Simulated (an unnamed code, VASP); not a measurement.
# Ni (free-standing square Ni monolayer, spacing 2.356 A): VASP beside the unnamed code, part 2 of 2

One calculation is typed for both programs; each brings its own data sets. How far apart do they land? The cell is taken from a series of runs on this material, whose earlier steps may have relaxed, scaled, displaced or heated it; both programs get it as it stands.

VASP 6.6.1 and the unnamed code.

So far: The starting structure; the unnamed code: single point, PBE, pair 1; VASP: single point, PBE, pair 1; Side by side; the unnamed code: single point, PBE, pair 2.

### Step 6. VASP: single point, PBE, pair 2

Level of this step: PBE, spin-polarised from a ferromagnetic start (one magnetic atom a cell); plane waves and PAW (Ni) (VASP).

The same cell, functional, mesh and smearing now go to VASP, with its own data sets.

File INCAR:

```
SYSTEM = Ni
PREC = Accurate
ENCUT = 520
EDIFF = 1E-06
NELM = 200
ISMEAR = -1
SIGMA = 0.1
LREAL = .FALSE.
ALGO = Normal
GGA = PE
NBANDS = 12
ISPIN = 2
MAGMOM = 0.96
LASPH = .TRUE.
LMAXMIX = 4
LORBIT = 11
LWAVE = .FALSE.
LCHARG = .FALSE.
ISIF = 2
GGA_COMPAT = .FALSE.
KPAR = 2
```

File POSCAR:

```
Ni
1.0
    2.3560000000      0.0000000000      0.0000000000
    0.0000000000      2.3560000000      0.0000000000
    0.0000000000      0.0000000000     14.0000000000
Ni
1
Direct
    0.0000000000      0.0000000000      0.5000000000
```

File KPOINTS:

```
Automatic mesh
0
Gamma
23 23 1
0 0 0
```

PAW data sets: Ni (PBE family, release 64).

Launch:

```console
mpirun -np 2 vasp_std
```

Numbers of over 12 decimals in the logs are rounded to 6 here.

The log of the run:

```text
[... set-up lines as in an earlier step ...]
 entering main loop
       N       E                     dE             d eps       ncg     rms          rms(c)
DAV:   1     0.420141636179E+02    0.42014E+02   -0.37122E+03  3744   0.638E+02
DAV:   2    -0.314516790236E+01   -0.45159E+02   -0.42513E+02  4064   0.144E+02
DAV:   3    -0.444995681244E+01   -0.13048E+01   -0.12990E+01  4328   0.293E+01
DAV:   4    -0.446460957053E+01   -0.14653E-01   -0.14651E-01  4784   0.351E+00
[...]
DAV:  22    -0.393702419190E+01   -0.49464E-05   -0.13814E-07  3904   0.134E-03    0.361E-04
DAV:  23    -0.393702889376E+01   -0.47019E-05   -0.26918E-07  3828   0.161E-03    0.165E-04
DAV:  24    -0.393702945292E+01   -0.55916E-06   -0.12681E-08  3904   0.468E-04
   1 F= -.39370295E+01 E0= -.38974057E+01  d E =-.792476E-01  mag=     0.9184
```

From OUTCAR (step 6):

```text
  Total       -1.1878604     -1.1878604     -0.0025085     -0.0000000      0.0000000      0.0000000
  in kB      -24.4904848    -24.4904848     -0.0517189     -0.0000000      0.0000000      0.0000000
  external PRESSURE =     -16.3442295 kB  Pullay stress =       0.0000000 kB

 POSITION                                       TOTAL-FORCE (eV/Angst)
 -----------------------------------------------------------------------------------
      0.00000      0.00000      7.00000         0.000000      0.000000      0.000000
 -----------------------------------------------------------------------------------
    total drift:                               -0.000000     -0.000000      0.000000

  FREE ENERGIE OF THE ION-ELECTRON SYSTEM (eV)
  ---------------------------------------------------
  free  energy   TOTEN  =        -3.9370294529 eV

  energy  without entropy=       -3.8577818941  energy(sigma->0) =       -3.89740567

 magnetization (x)
# of ion       s       p       d       tot
------------------------------------------
    1        0.009  -0.008   0.940   0.940

[... 1 part as in an earlier step ...]

[... 2 further parts left out ...]
[key lines of the parts left out:]
E-fermi :  -3.0346
```

### Step 7. Comparison

What differs besides the data sets and the points named for the pairs above, as far as they apply: the data sets hold 18 valence electrons in the unnamed code (on its PAW soft_1 files) and 10 in VASP. Total energies have different zeros and are not compared.

Both answers:

```
          quantity  unnamed  VASP  difference
 total moment (μB)    0.93  0.92       +0.01
moment on Ni1 (μB)    0.96  0.94       +0.03
```

Where the cell holds vacuum, a pressure given here is an average over it and none of the material.

### Step 8. The unnamed code: single point, PBE, pair 3

A single point takes one fixed geometry, so differences don't come from the geometry; what else differs is listed under the comparison.

The cell is taken from a series of runs on this material, whose earlier steps may have relaxed, scaled, displaced or heated it; both programs get it as it stands.

File input.yaml:

```yaml
crystal:
  lattice:
    - [2.356, 0.0, 0.0]
    - [0.0, 2.356, 0.0]
    - [0.0, 0.0, 14.0]
  atoms:
    - { symbol: Ni, position: [0.0, 0.0, 0.5], spin: 0.214 }
magnetization:
  spin_polarized: true
  initial_magnetization: 0.214
  spin_locking: { lock_magnetization: hard }
kpoints:
  mp_grid: { grid: [23, 23, 1] }
hamiltonian:
  xc: pbe
  pseudopotentials: { kind: paw, paw: { folder: soft_1 } }
scf:
  occupations: { method: fermi_dirac, width: 0.1 }
  max_iter: 120
  convergence: { dr2_threshold: 1.0e-08 }
  lower_state_search: "off"
basis:
  ecutwfc: 420.0
```

Launch:

```console
dft run input.yaml --threads 1 --pin off --max-ram 2560MiB --backend cpu --events-out ev --progress --plain --runs-dir out
```

The log of the run:

```text
[...]
Crystal: 1 atoms, lattice volume = 77.710 Å³
Basis set: ecut = 420 eV, 1499 PW (Γ)
Bands: 14, of which v1, the nominal top of the filled ones, is band 9 counted from 1 (8 counted from 0)
Symmetry: 16 space group operations
[...]
k-points: 78 of 529
[...]
Starting moments: Σ|m| = 0.214 μB on 1 of 1 site
[...]
Magnetization: 0.2140 μB (9.1070 up, 8.8930 down)
Absolute magnetization: 0.3033 μB (∫|ρ↑−ρ↓|, with the PAW one-centre terms)
[...]
Per-site moments (μB) at R_I (Å): [(0.247325, 0.971850)]
Free energy (F): -5838.089962 eV
[...]
Internal energy: -5837.972904 eV  (E = F + TS)
E sigma→0 (E₀):  -5838.031433 eV
Entropy (-TS):   -0.117058 eV (-117.058 meV/atom)
Fermi energy:    -1.993723 (↑ -2.080620, ↓ -1.906826) eV
[...]
[key lines of the parts left out:]
SCF converged after 15 iterations
```

Wall time 8.4 s (1 thread of Arm Neoverse V2, shared host); peak memory 0.36 GiB.

### Step 9. VASP: single point, PBE, pair 3

The same cell, functional, mesh and smearing now go to VASP, with its own data sets.

INCAR, as its differences from that of step 6:

```diff
@@ -12,3 +12,3 @@
 ISPIN = 2
-MAGMOM = 0.96
+MAGMOM = 0.25
 LASPH = .TRUE.
@@ -19,2 +19,3 @@
 ISIF = 2
+NUPDOWN = 0.214
 GGA_COMPAT = .FALSE.
```

POSCAR is that of step 6.

KPOINTS is that of step 6.

Launch:

```console
mpirun -np 2 vasp_std
```

The log of the run:

```text
[... set-up lines as in an earlier step ...]
 entering main loop
       N       E                     dE             d eps       ncg     rms          rms(c)
DAV:   1     0.419848044217E+02    0.41985E+02   -0.37121E+03  3744   0.637E+02
DAV:   2    -0.307698021273E+01   -0.45062E+02   -0.42526E+02  4068   0.144E+02
DAV:   3    -0.437938820281E+01   -0.13024E+01   -0.12933E+01  4320   0.293E+01
DAV:   4    -0.439404697899E+01   -0.14659E-01   -0.14656E-01  4856   0.351E+00
[...]
DAV:  21    -0.385462100198E+01   -0.71811E-05   -0.44384E-07  3804   0.380E-03    0.270E-04
DAV:  22    -0.385462222914E+01   -0.12272E-05   -0.49053E-08  3892   0.194E-03    0.135E-04
DAV:  23    -0.385462235268E+01   -0.12355E-06   -0.56814E-09  3580   0.803E-04
   1 F= -.38546224E+01 E0= -.37956979E+01  d E =-.117849E+00  mag=     0.2140
```

Hardware: 2 MPI ranks of Intel Xeon 6975P-C (Granite Rapids), shared host.

OUTCAR, selected parts (step 9):

```text
  Total       -1.3374467     -1.3374467     -0.0023384      0.0000000     -0.0000000      0.0000000
  in kB      -27.5745517    -27.5745517     -0.0482121      0.0000000     -0.0000000      0.0000000
  external PRESSURE =     -18.3991051 kB  Pullay stress =       0.0000000 kB

 POSITION                                       TOTAL-FORCE (eV/Angst)
 -----------------------------------------------------------------------------------
      0.00000      0.00000      7.00000         0.000000      0.000000      0.000000
 -----------------------------------------------------------------------------------
    total drift:                               -0.000000      0.000000      0.000000

  FREE ENERGIE OF THE ION-ELECTRON SYSTEM (eV)
  ---------------------------------------------------
  free  energy   TOTEN  =        -3.8546223527 eV

  energy  without entropy=       -3.7367734932  energy(sigma->0) =       -3.79569792

 magnetization (x)
# of ion       s       p       d       tot
------------------------------------------
    1       -0.007  -0.009   0.252   0.236

[... 2 parts as in an earlier step ...]

[... 1 further part left out ...]
[key lines of the parts left out:]
E-fermi :  -3.1000
```

### Step 10. Comparison

What differs besides the data sets and the points named for the pairs above, as far as they apply: the data sets hold 18 valence electrons in the unnamed code (on its PAW soft_1 files) and 10 in VASP. Total energies have different zeros and are not compared.

Compared:

```
                             quantity  unnamed  VASP  difference
total moment, fixed by the input (μB)    0.21  0.21        0.00
                   moment on Ni1 (μB)    0.25  0.24       +0.01
```

Where the cell holds vacuum, a pressure given here is an average over it and none of the material.

### Step 11. Results

| Item | Value |
| --- | --- |
| difference in total moment (single point, PBE, pair 1) | 0.017 μB |
| difference in total moment (single point, PBE, pair 2) | 0.014 μB |
| difference in moment on Ni1 (single point, PBE, pair 3) | 0.011 μB |

What this shows: The difference in total moment is 0.017 μB (single point, PBE, pair 1). The data sets hold unlike numbers of valence electrons (18 in the unnamed code and 10 in VASP), so part of the differences may come from the potentials. Pairs 1 and 2 hold one cell, so they aren't independent. 5 further pairs of this series are not shown here. Such differences can come from data sets, numerical settings and the points named under the comparisons, not from the functional's error against experiment.

[Lines on the potential files, build, host, timing and source positions are cut from VASP's logs without a mark.]

[Logs are printed without paths, hosts, clocks, repeated set-up lines and the standing remarks that a program may print on its own settings, such as how far it seeks lower states.]

[Hosts, paths, dates, database ids (printed as entryN), source tags and the programs' standing remarks are cut or masked in the printed files.]

[VASP runs that did not converge can be left out without a line of their own.]
